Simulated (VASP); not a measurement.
# RbGdS2 (R-3m) in VASP: a series of runs

RbGdS2 is run at these levels: PBEsol+U; tasks: single point.

Everything below comes from runs of VASP 6.6.1. Logs are shortened: lines on timing, memory, paths and dates and some standing lists are left out, and cuts for length are marked.

### Step 1. The cell of the first run

It takes space group R-3m (No. 166, trigonal). Conventional cell: a = 4.142 Å, b = 4.142 Å, c = 22.553 Å, α = 90.00°, β = 90.00°, γ = 120.00°. Rb (site symmetry -3m) has 6 S at 3.29 Å and 6 Rb at 4.14 Å and 6 Gd at 4.45 Å within 4.5 Å. Within 3.7 Å of Gd (site symmetry -3m) lie 6 S at 2.82 Å. Within 3.9 Å of S (site symmetry 3m) lie 3 Gd at 2.82 Å and 3 Rb at 3.29 Å and 3 S at 3.84 Å.

### Step 2. Single point, PBEsol+U, collinear spin, ferromagnetic start

File INCAR:

```
PREC = Accurate ; ENCUT = 520
EDIFF = 1E-6 ; ISMEAR = 0
SIGMA = 0.05 ; LREAL = F
LASPH = T ; NELM = 150
ALGO = Normal ; ISIF = 2
LWAVE = F ; LCHARG = T
ISPIN = 2 ; MAGMOM = 0 7 0 0
LORBIT = 11 ; LMAXMIX = 6
LDAU = T ; LDAUTYPE = 1
LDAUL = -1 3 -1 ; LDAUU = 0 7 0
LDAUJ = 0 0.9 0 ; LDAUPRINT = 1
GGA = PS ; LELF = T
LVHAR = T ; NBANDS = 32
```

File KPOINTS:

```
Automatic mesh
0
Gamma
  5 5 5
```

File POSCAR:

```
RbGdS2
1.0
    2.0707520200      1.1955492400      7.5176200300
   -2.0707520200      1.1955492400      7.5176200300
    0.0000000000     -2.3910984700      7.5176200300
Rb Gd S
1 1 2
Direct
    0.5000000000      0.5000000000      0.5000000000
    0.0000000000      0.0000000000      0.0000000000
    0.2667000000      0.2667000000      0.2667000000
    0.7333000000      0.7333000000      0.7333000000
```

Potentials or basis: VASP PAW PBE potentials, release 64 (Rb_sv, Gd, S).

On the command line:

```sh
$ cat potpaw_PBE.64/Rb_sv/POTCAR potpaw_PBE.64/Gd/POTCAR potpaw_PBE.64/S/POTCAR > POTCAR
$ mpirun -np 1 vasp_std > vasp.out
```

OUTCAR:

```text
PREC = Accurate
   ENCUT = 520
   EDIFF = 1E-6
   ISMEAR = 0
   LREAL = F
   LASPH = T
   NELM = 150
   ISIF = 2
   ISPIN = 2
   LORBIT = 11
   GGA = PS

 ion  position               nearest neighbor table
   1  0.500  0.500  0.500-   3 3.29   4 3.29   3 3.29   3 3.29   4 3.29   4 3.29   2 4.45   2 4.45
                             2 4.45   2 4.45   2 4.45   2 4.45
   2  0.000  0.000  0.000-   4 2.82   3 2.82   4 2.82   4 2.82   3 2.82   3 2.82   1 4.45   1 4.45
                             1 4.45   1 4.45   1 4.45   1 4.45
   3  0.267  0.267  0.267-   2 2.82   2 2.82   2 2.82   1 3.29   1 3.29   1 3.29
   4  0.733  0.733  0.733-   2 2.82   2 2.82   2 2.82   1 3.29   1 3.29   1 3.29

  LATTYP: Found a trigonal (rhomboedric) cell.
 ALAT       =     7.8887237770
 COS(alpha) =     0.8621925539

  Lattice vectors:

 A1 = (   2.0707520200,   1.1955492400,   7.5176200300)
 A2 = (  -2.0707520200,   1.1955492400,   7.5176200300)
 A3 = (   0.0000000000,  -2.3910984700,   7.5176200300)

Analysis of symmetry for initial positions (statically):
=====================================================================
 Subroutine PRICEL returns:
 Original cell was already a primitive cell.

 Routine SETGRP: Setting up the symmetry group for a
 trigonal (rhombohedral) supercell.

 Subroutine GETGRP returns: Found 12 space group operations
 (whereof 12 operations were pure point group operations)
 out of a pool of 12 trial point group operations.

The static configuration has the point symmetry D_3d.

Analysis of symmetry for dynamics (positions and initial velocities):
=====================================================================
 Subroutine PRICEL returns:
 Original cell was already a primitive cell.

 Routine SETGRP: Setting up the symmetry group for a
 trigonal (rhombohedral) supercell.

 Subroutine GETGRP returns: Found 12 space group operations
 (whereof 12 operations were pure point group operations)
 out of a pool of 12 trial point group operations.

The dynamic configuration has the point symmetry D_3d.

Analysis of structural, dynamic, and magnetic symmetry:
=====================================================================
 Subroutine PRICEL returns:
 Original cell was already a primitive cell.

 Routine SETGRP: Setting up the symmetry group for a
 trigonal (rhombohedral) supercell.

 Subroutine GETGRP returns: Found 12 space group operations
 (whereof 12 operations were pure point group operations)
 out of a pool of 12 trial point group operations.

The overall configuration has the point symmetry D_3d.

 Subroutine INISYM returns: Found 12 space group operations
 (whereof 12 operations are pure point group operations),
 and found     1 'primitive' translations

[... 143 lines left out ...]
 -0.0013 -0.0000  0.0000  0.9917 -0.0000  0.0000 -0.0000
 -0.0000  0.0004 -0.0000 -0.0000  0.9912 -0.0000  0.0000
  0.0000  0.0000  0.0004  0.0000 -0.0000  0.9922  0.0000
  0.0000 -0.0000 -0.0000 -0.0000  0.0000  0.0000  0.9912

spin component  2

  0.0065  0.0000 -0.0000 -0.0053 -0.0000  0.0000  0.0000
  0.0000  0.0071  0.0000 -0.0000  0.0017 -0.0000 -0.0000
 -0.0000  0.0000  0.0030  0.0000 -0.0000  0.0017  0.0000
 -0.0053 -0.0000  0.0000  0.0045 -0.0000  0.0000  0.0000
 -0.0000  0.0017 -0.0000 -0.0000  0.0030  0.0000 -0.0000
  0.0000 -0.0000  0.0017  0.0000  0.0000  0.0071  0.0000
  0.0000 -0.0000  0.0000  0.0000 -0.0000  0.0000  0.0029

 occupancies and eigenvectors

  o =  0.0001  v =  0.0000  0.0000  0.0000  0.0000  0.0000  0.0000  0.0000 -0.6374 -0.0000 -0.0000 -0.7706  0.0000  0.0000 -0.0000      0.0000  0.0000  0.0000  0.0000  0.0000  0.0000  0.0000  0.0000  0.0000  0.0000  0.0000  0.0000  0.0000  0.0000
  o =  0.0023  v =  0.0000  0.0000  0.0000  0.0000  0.0000  0.0000  0.0000 -0.0000 -0.3424  0.0000 -0.0000  0.9395 -0.0000 -0.0000      0.0000  0.0000  0.0000  0.0000  0.0000  0.0000  0.0000  0.0000  0.0000  0.0000  0.0000  0.0000  0.0000  0.0000
  o =  0.0023  v =  0.0000  0.0000  0.0000  0.0000  0.0000  0.0000  0.0000  0.0000 -0.0000 -0.9395  0.0000  0.0000  0.3424  0.0000      0.0000  0.0000  0.0000  0.0000  0.0000  0.0000  0.0000  0.0000  0.0000  0.0000  0.0000  0.0000  0.0000  0.0000
  o =  0.0029  v =  0.0000  0.0000  0.0000  0.0000  0.0000  0.0000  0.0000  0.0000 -0.0000 -0.0000  0.0000 -0.0000  0.0000 -1.0000      0.0000  0.0000  0.0000  0.0000  0.0000  0.0000  0.0000  0.0000  0.0000  0.0000  0.0000  0.0000  0.0000  0.0000
  o =  0.0078  v =  0.0000  0.0000  0.0000  0.0000  0.0000  0.0000  0.0000 -0.0000  0.0000 -0.3424 -0.0000  0.0000 -0.9395 -0.0000      0.0000  0.0000  0.0000  0.0000  0.0000  0.0000  0.0000  0.0000  0.0000  0.0000  0.0000  0.0000  0.0000  0.0000
  o =  0.0078  v =  0.0000  0.0000  0.0000  0.0000  0.0000  0.0000  0.0000 -0.0000 -0.9395 -0.0000  0.0000 -0.3424 -0.0000  0.0000      0.0000  0.0000  0.0000  0.0000  0.0000  0.0000  0.0000  0.0000  0.0000  0.0000  0.0000  0.0000  0.0000  0.0000
  o =  0.0108  v =  0.0000  0.0000  0.0000  0.0000  0.0000  0.0000  0.0000 -0.7706 -0.0000  0.0000  0.6374 -0.0000  0.0000  0.0000      0.0000  0.0000  0.0000  0.0000  0.0000  0.0000  0.0000  0.0000  0.0000  0.0000  0.0000  0.0000  0.0000  0.0000
  o =  0.9906  v =  0.6296 -0.0000 -0.0000  0.7769  0.0000 -0.0000 -0.0000  0.0000  0.0000  0.0000  0.0000  0.0000  0.0000  0.0000      0.0000  0.0000  0.0000  0.0000  0.0000  0.0000  0.0000  0.0000  0.0000  0.0000  0.0000  0.0000  0.0000  0.0000
  o =  0.9911  v =  0.0000  0.3276 -0.0000  0.0000 -0.9448  0.0000  0.0000  0.0000  0.0000  0.0000  0.0000  0.0000  0.0000  0.0000      0.0000  0.0000  0.0000  0.0000  0.0000  0.0000  0.0000  0.0000  0.0000  0.0000  0.0000  0.0000  0.0000  0.0000
  o =  0.9911  v =  0.0000  0.0000  0.9448  0.0000 -0.0000 -0.3276  0.0000  0.0000  0.0000  0.0000  0.0000  0.0000  0.0000  0.0000      0.0000  0.0000  0.0000  0.0000  0.0000  0.0000  0.0000  0.0000  0.0000  0.0000  0.0000  0.0000  0.0000  0.0000
  o =  0.9912  v = -0.0000 -0.0000 -0.0000  0.0000  0.0000  0.0000  1.0000  0.0000  0.0000  0.0000  0.0000  0.0000  0.0000  0.0000      0.0000  0.0000  0.0000  0.0000  0.0000  0.0000  0.0000  0.0000  0.0000  0.0000  0.0000  0.0000  0.0000  0.0000
  o =  0.9924  v = -0.0000 -0.0000 -0.3276 -0.0000 -0.0000 -0.9448  0.0000  0.0000  0.0000  0.0000  0.0000  0.0000  0.0000  0.0000      0.0000  0.0000  0.0000  0.0000  0.0000  0.0000  0.0000  0.0000  0.0000  0.0000  0.0000  0.0000  0.0000  0.0000
  o =  0.9924  v =  0.0000  0.9448 -0.0000 -0.0000  0.3276 -0.0000 -0.0000  0.0000  0.0000  0.0000  0.0000  0.0000  0.0000  0.0000      0.0000  0.0000  0.0000  0.0000  0.0000  0.0000  0.0000  0.0000  0.0000  0.0000  0.0000  0.0000  0.0000  0.0000
  o =  0.9933  v = -0.7769  0.0000 -0.0000  0.6296  0.0000 -0.0000 -0.0000  0.0000  0.0000  0.0000  0.0000  0.0000  0.0000  0.0000      0.0000  0.0000  0.0000  0.0000  0.0000  0.0000  0.0000  0.0000  0.0000  0.0000  0.0000  0.0000  0.0000  0.0000

 number of electron      38.9999997 magnetization       6.9999996

 Free energy of the ion-electron system (eV)
  ---------------------------------------------------
  ext. energy  EPLUGINS =         0.00000000
  ---------------------------------------------------
  free energy    TOTEN  =       -28.92060743 eV

  energy without entropy =      -28.92060743  energy(sigma->0) =      -28.92060743

 E-fermi :   1.8744     XC(G=0):  -9.1385

 val. band max:        1.5242771685   @ k =   0.0000   0.0000   0.0000
 cond. band min:       3.5891828483   @ k =  -0.4000  -0.4000   0.2000
 fundamental gap:      2.0649056799
 Fermi energy:         1.8743882742

 spin component 1

 k-point     1 :       0.0000    0.0000    0.0000
  band No.  band energies     occupation
      1     -42.6542      1.00000
      2     -24.0242      1.00000
      3     -20.0550      1.00000
      4     -19.8986      1.00000
      5     -19.8986      1.00000
      6      -9.6652      1.00000
[... 635 lines left out ...]
     30       7.5031      0.00000
     31       8.3661      0.00000
 Fermi energy:         1.8743882742

 spin component 2

 k-point     1 :       0.0000    0.0000    0.0000
  band No.  band energies     occupation
      1     -39.5113      1.00000
      2     -24.0255      1.00000
      3     -17.8886      1.00000
      4     -17.6730      1.00000
      5     -17.6730      1.00000
      6      -9.6623      1.00000
[... 635 lines left out ...]
     30       7.7137      0.00000
     31       8.6283      0.00000
 [bands above 31 left out]

------------------------ aborting loop because EDIFF is reached ----------------------------------------

  FORCE on cell =-STRESS in cart. coord.  units (eV):
  Direction    XX          YY          ZZ          XY          YZ          ZX
  --------------------------------------------------------------------------------------
  -------------------------------------------------------------------------------------
  Total       -1.5884839     -1.5884839     -0.7793982      0.0000000     -0.0000000      0.0000000
  in kB      -22.7911488    -22.7911488    -11.1825998      0.0000000     -0.0000000      0.0000000
  external PRESSURE =     -18.9216325 kB  Pullay stress =       0.0000000 kB

 VOLUME and BASIS-vectors are now :
 -----------------------------------------------------------------------------
  energy-cutoff  :      520.00
  volume of cell :      111.67
      direct lattice vectors                 reciprocal lattice vectors
     2.070752020  1.195549240  7.517620030     0.241458173  0.139405941  0.044340274
    -2.070752020  1.195549240  7.517620030    -0.241458173  0.139405941  0.044340274
     0.000000000 -2.391098470  7.517620030     0.000000000 -0.278811883  0.044340274

 POSITION                                       TOTAL-FORCE (eV/Angst)
 -----------------------------------------------------------------------------------
      0.00000      0.00000     11.27643         0.000000      0.000000      0.000000
      0.00000      0.00000      0.00000        -0.000000      0.000000      0.000000
      0.00000      0.00000      6.01485         0.000000      0.000000      0.374578
      0.00000      0.00000     16.53801         0.000000     -0.000000     -0.374578
 -----------------------------------------------------------------------------------
    total drift:                                0.000000      0.000000      0.000000

  FREE ENERGIE OF THE ION-ELECTRON SYSTEM (eV)
  ---------------------------------------------------
  free  energy   TOTEN  =       -28.9206074293 eV

  energy  without entropy=      -28.9206074293  energy(sigma->0) =      -28.92060743

 total charge

# of ion       s       p       d       f       tot
--------------------------------------------------
    1        1.942   5.347   0.036   0.000   7.326
    2        2.026   5.619   0.451   6.969  15.066
    3        1.316   2.421   0.000   0.000   3.737
    4        1.316   2.421   0.000   0.000   3.737
--------------------------------------------------
tot          6.600  15.808   0.487   6.969  29.865

 magnetization (x)

# of ion       s       p       d       f       tot
--------------------------------------------------
    1       -0.000  -0.001  -0.000   0.000  -0.001
    2       -0.004  -0.077   0.049   6.903   6.871
    3       -0.002  -0.030   0.000   0.000  -0.032
    4       -0.002  -0.030   0.000   0.000  -0.032
--------------------------------------------------
tot         -0.009  -0.138   0.049   6.903   6.805
```

Run time: 5.9 min. Hardware: 1 thread of Intel Xeon 6975P-C (Granite Rapids), shared host; peak memory 0.73 GiB.

What came out:

| Property | Result |
| --- | --- |
| Free energy | -28.9206 eV |
| Pressure | -1.9 GPa |
| Largest force | 0.375 eV/Å |
| Band gap on the k mesh | 2.06 eV (least direct gap 2.57 eV) |
| Net moment | 7.00 μB per cell |
| Site moments | Rb -0.00; Gd +6.87; S -0.03 μB |
| Valence electrons inside the program's atomic spheres | Rb 7.33; Gd 15.07; S 3.74 |

Forces on the atoms (eV/Å):
```
Rb   0.000  0.000  0.000
Gd   0.000  0.000  0.000
S    0.000  0.000  0.375
S    0.000  0.000 -0.375
```

Eigenvalues of the final occupation matrices:
| site | spin | trace | eigenvalues |
| --- | --- | --- | --- |
| site 2 f | 1 | 6.94 | 0.99 0.99 0.99 0.99 0.99 0.99 0.99 |
| site 2 f | 2 | 0.03 | 0.00 0.00 0.00 0.00 0.01 0.01 0.01 |

Caveat: the PAW data sets were made with another functional, which shifts forces and pressure a little; spin-orbit coupling is left out, which moves the levels of the heavy elements; an odd mesh through Γ misses points on the zone boundary, where band edges can lie; a cell with one magnetic atom can't hold antiferromagnetic order, which such compounds often take. The state reached can hang on the start; a lower one may exist.

### Step 3. Single point, PBEsol+U, collinear spin, ferromagnetic start

File INCAR:

```
  PREC = Accurate
  ENCUT = 520
  EDIFF = 1E-7
  ISMEAR = 0
  SIGMA = 0.05
  LREAL = False
  LASPH = True
  NELM = 150
  ALGO = Normal
  ISIF = 2
  LWAVE = False
  LCHARG = False
  ISPIN = 2
  MAGMOM = 0 7.69 -0.04 -0.04
  LORBIT = 11
  LMAXMIX = 6
  LDAU = True
  LDAUTYPE = 1
  LDAUL = -1 3 -1
  LDAUU = 0 7 0
  LDAUJ = 0 0.9 0
  LDAUPRINT = 1
  GGA = PS
  NBANDS = 32
```

File KPOINTS:

```
regular mesh
0
Gamma
  5 5 5
```

POSCAR is that of step 2.

Potentials or basis: VASP PAW PBE potentials, release 64 (Rb_sv, Gd, S).

On the command line:

```sh
$ cat potpaw_PBE.64/Rb_sv/POTCAR potpaw_PBE.64/Gd/POTCAR potpaw_PBE.64/S/POTCAR > POTCAR
$ mpirun -np 1 vasp_std > vasp.out
```

It took 6.8 min on 1 thread of Intel Xeon 6975P-C (Granite Rapids), shared host; peak memory 0.72 GiB.

It converged, with:

- Free energy: -28.9206 eV
- Pressure: -1.9 GPa
- Largest force: 0.375 eV/Å
- Band gap on the k mesh: 2.06 eV (least direct gap 2.57 eV)
- Net moment: 7.00 μB per cell
- Site moments: Rb -0.00; Gd +6.87; S -0.03 μB
- Valence electrons inside the program's atomic spheres: Rb 7.33; Gd 15.06; S 3.74

Forces in eV/Å, atoms in the order of the input:
```
Rb   0.000  0.000  0.000
Gd   0.000  0.000  0.000
S    0.000  0.000  0.375
S    0.000  0.000 -0.375
```

Stress tensor (GPa, compression positive):
```
-2.25  0.00  0.00
 0.00 -2.25  0.00
 0.00  0.00 -1.09
```

Levels at points of the mesh, in eV from the valence-band top:
Spin up:
| k point | band 20 | band 21 | band 22 | band 23 | band 24 | band 25 | band 26 | band 27 |
| --- | --- | --- | --- | --- | --- | --- | --- | --- |
| (0.00, 0.00, 0.00) | -1.71 | -0.15 | 0.00 | 0.00 | 3.11 | 3.11 | 3.33 | 3.42 |
Spin down:
```tsv
k point	band 14	band 15	band 16	band 17	band 18	band 19
(0.00, 0.00, 0.00)	-0.31	-0.14	-0.14	3.50	3.74	3.74
```

Eigenvalues of the final occupation matrices:
| site | spin | trace | eigenvalues |
| --- | --- | --- | --- |
| site 2 f | 1 | 6.94 | 0.99 0.99 0.99 0.99 0.99 0.99 0.99 |
| site 2 f | 2 | 0.03 | 0.00 0.00 0.00 0.00 0.01 0.01 0.01 |

Caveat: the PAW data sets were made with another functional, which shifts forces and pressure a little; spin-orbit coupling is left out, which moves the levels of the heavy elements; an odd mesh through Γ misses points on the zone boundary, where band edges can lie; a cell with one magnetic atom can't hold antiferromagnetic order, which such compounds often take.

### Step 4. Single point, PBEsol+U, collinear spin, ferromagnetic start

File INCAR:

```
SYSTEM = RbGdS2
ALGO = Normal ; EDIFF = 1E-7
ENCUT = 520 ; GGA = PS
ISIF = 2 ; ISMEAR = 0
ISPIN = 2 ; LASPH = .TRUE.
LCHARG = .FALSE. ; LDAU = .TRUE.
LDAUJ = 0 0.9 0 ; LDAUL = -1 3 -1
LDAUPRINT = 1 ; LDAUTYPE = 1
LDAUU = 0 7 0 ; LMAXMIX = 6
LORBIT = 11 ; LREAL = .FALSE.
LWAVE = .FALSE. ; MAGMOM = 0 7.69 -0.04 -0.04
NBANDS = 32 ; NELM = 150
PREC = Accurate ; SIGMA = 0.05
```

File KPOINTS:

```
k-points
0
G
  5 5 5
  0 0 0
```

POSCAR is that of step 3.

On the command line:

```sh
$ cat potpaw_PBE.64/Rb_sv/POTCAR potpaw_PBE.64/Gd/POTCAR potpaw_PBE.64/S/POTCAR > POTCAR
$ mpirun -np 1 vasp_std > vasp.out
```

It took 6.1 min on 1 thread of Intel Xeon 6975P-C (Granite Rapids), shared host; peak memory 0.73 GiB.

It converged, with:

```
Free energy                                           : -28.9206 eV
Pressure                                              : -1.9 GPa
Largest force                                         : 0.375 eV/Å
Band gap on the k mesh                                : 2.06 eV (least direct gap 2.57 eV)
Net moment                                            : 7.00 μB per cell
Site moments                                          : Rb -0.00; Gd +6.87; S -0.03 μB
Valence electrons inside the program's atomic spheres : Rb 7.33; Gd 15.06; S 3.74
```

Forces in eV/Å, atoms in the order of the input:
```
Rb   0.000  0.000  0.000
Gd   0.000  0.000  0.000
S    0.000  0.000  0.375
S    0.000  0.000 -0.375
```

Stress tensor (GPa, compression positive):
```
-2.25  0.00  0.00
 0.00 -2.25  0.00
 0.00  0.00 -1.09
```

Levels at points of the mesh, in eV from the valence-band top:
Spin up:
| k point | band 20 | band 21 | band 22 | band 23 | band 24 | band 25 | band 26 | band 27 |
| --- | --- | --- | --- | --- | --- | --- | --- | --- |
| (0.00, 0.00, 0.00) | -1.71 | -0.15 | 0.00 | 0.00 | 3.11 | 3.11 | 3.33 | 3.42 |
Spin down:
```
           k point  band 13  band 14  band 15  band 16  band 17  band 18  band 19  band 20
(0.00, 0.00, 0.00)    -1.58    -0.31    -0.14    -0.14     3.50     3.74     3.74     3.84
```

Eigenvalues of the final occupation matrices:
```
    site  spin  trace                         eigenvalues
site 2 f     1   6.94  0.99 0.99 0.99 0.99 0.99 0.99 0.99
site 2 f     2   0.03  0.00 0.00 0.00 0.00 0.01 0.01 0.01
```

Caveat: the PAW data sets were made with another functional, which shifts forces and pressure a little; spin-orbit coupling is left out, which moves the levels of the heavy elements; an odd mesh through Γ misses points on the zone boundary, where band edges can lie; a cell with one magnetic atom can't hold antiferromagnetic order, which such compounds often take.

### Step 5. Single point, PBEsol+U, collinear spin, ferromagnetic start

File INCAR:

```
PREC = Accurate
ENCUT = 520
EDIFF = 1E-7
ISMEAR = 0
SIGMA = 0.05
LREAL = False
LASPH = True
NELM = 150
ALGO = Normal
ISIF = 2
LWAVE = False
LCHARG = False
ISPIN = 2
MAGMOM = 0 5.5 -0.03 -0.03
LORBIT = 11
LMAXMIX = 6
LDAU = True
LDAUTYPE = 1
LDAUL = -1 3 -1
LDAUU = 0 7 0
LDAUJ = 0 0.9 0
LDAUPRINT = 1
GGA = PS
NBANDS = 32
```

File KPOINTS:

```
regular mesh
0
Gamma
  5 5 5
```

POSCAR is that of step 4.

On the command line:

```sh
$ cat potpaw_PBE.64/Rb_sv/POTCAR potpaw_PBE.64/Gd/POTCAR potpaw_PBE.64/S/POTCAR > POTCAR
$ mpirun -np 1 vasp_std > vasp.out
```

It took 4.6 min on 1 thread of Intel Xeon 6975P-C (Granite Rapids), shared host; peak memory 0.73 GiB.

It converged, with:

```yaml
Free_energy: -28.9206 eV
Pressure: -1.9 GPa
Largest_force: 0.375 eV/Å
Band_gap_on_the_k_mesh: 2.06 eV (least direct gap 2.57 eV)
Net_moment: 7.00 μB per cell
Site_moments: Rb -0.00; Gd +6.87; S -0.03 μB
Valence_electrons_inside_the_program's_atomic_spheres: Rb 7.33; Gd 15.06; S 3.74
```

Forces in eV/Å, atoms in the order of the input:
```
Rb   0.000  0.000  0.000
Gd   0.000  0.000  0.000
S    0.000  0.000  0.375
S    0.000  0.000 -0.375
```

Stress tensor (GPa, compression positive):
```
-2.25  0.00  0.00
 0.00 -2.25  0.00
 0.00  0.00 -1.09
```

Levels at points of the mesh, in eV from the valence-band top:
Spin up:
```
           k point  band 21  band 22  band 23  band 24  band 25  band 26
(0.00, 0.00, 0.00)    -0.15     0.00     0.00     3.11     3.11     3.33
```
Spin down:
```tsv
k point	band 12	band 13	band 14	band 15	band 16	band 17	band 18	band 19	band 20	band 21
(0.00, 0.00, 0.00)	-1.58	-1.58	-0.31	-0.14	-0.14	3.50	3.74	3.74	3.84	4.30
```

Eigenvalues of the final occupation matrices:
```
    site  spin  trace                         eigenvalues
site 2 f     1   6.94  0.99 0.99 0.99 0.99 0.99 0.99 0.99
site 2 f     2   0.03  0.00 0.00 0.00 0.00 0.01 0.01 0.01
```

Caveat: the PAW data sets were made with another functional, which shifts forces and pressure a little; spin-orbit coupling is left out, which moves the levels of the heavy elements; an odd mesh through Γ misses points on the zone boundary, where band edges can lie; a cell with one magnetic atom can't hold antiferromagnetic order, which such compounds often take.

(Part 1 of 2 ends here.)
